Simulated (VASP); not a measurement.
Consider the following.

```
Ta
1.0
   -1.62542     1.62542     1.62542
    1.62542    -1.62542     1.62542
    1.62542     1.62542    -1.62542
Ta
1
Direct
  0.00000   0.00000   0.00000
```

Level of theory: PBEsol GGA, VASP's PBE PAW potentials (set 64) (plane waves; VASP). Numerical set-up: 520 eV cut-off, 16×16×16 Γ-centred mesh, first-order Methfessel-Paxton smearing of 0.10 eV, potentials Ta_pv.

**Question.** The job: Ta (bcc), 1 atom, PBEsol, static run, 520 eV, 16×16×16 Γ-centred mesh. Roughly how much core time does it take on a busy server core?

**Answer.** About 10 core-seconds (one run on a shared machine, a rough figure). It had 145 irreducible k-points, 9 bands, up to 476 plane waves and 12 electronic steps.

The compound is Ta in the bcc structure. This cell is one point of a volume scan, at 0.97 of the reference volume.
